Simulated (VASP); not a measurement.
ZnCdO2, 4 atoms in the cell. The structure is trigonal, space group P3m1 (No. 156). The conventional cell has a = 3.388 Å, b = 3.388 Å, c = 5.617 Å, α = 90.00°, β = 90.00°, γ = 120.00°. Cd (site symmetry 3m) is surrounded by 4 O at 2.16 to 2.20 Å. Zn (site symmetry 3m) is surrounded by 4 O at 1.94 to 2.03 Å. O (site symmetry 3m) has 3 Zn at 2.03 Å and 1 Cd at 2.20 Å as nearest neighbours. O (site symmetry 3m) is surrounded by 1 Zn at 1.94 Å and 3 Cd at 2.16 Å. The cell comes from a database or a generator and needn't be the stable form of this composition.

```yaml
Program: VASP 6.6.1
Task: band structure
Functional: PBEsol
Potentials_or_basis: VASP PAW PBE potentials, release 64 (Cd, Zn, O)
Cutoff: 520 eV
k_mesh: 3 × 3 × 2
Occupations: gaussian, width 0.02 eV
Spin: no spin polarisation
Further_INCAR_settings: ALGO = Normal; EDIFF = 1e-06; NBANDS = 26
```

Potentials or basis: VASP PAW PBE potentials, release 64 (Cd, Zn, O).

The run is started by

```sh
$ cat potpaw_PBE.64/Cd/POTCAR potpaw_PBE.64/Zn/POTCAR potpaw_PBE.64/O/POTCAR > POTCAR
$ cp INCAR.step1 INCAR
$ cp KPOINTS.step1 KPOINTS
$ mpirun -np 1 vasp_std > vasp.out
$ cp INCAR.step2 INCAR
$ cp KPOINTS.step2 KPOINTS
$ mpirun -np 1 vasp_std > vasp.out
```

Hardware: 1 thread of Intel(R) Xeon(R) Platinum 8375C CPU @ 2.90GHz (Ice Lake), with other jobs on the host.

Question: Estimate the wall time of this run.

Answer: Run time: 80 s on 1 thread of Intel(R) Xeon(R) Platinum 8375C CPU @ 2.90GHz (Ice Lake) (shared host), peak memory 0.31 GiB. Counts: scf iterations 7, k points 135.
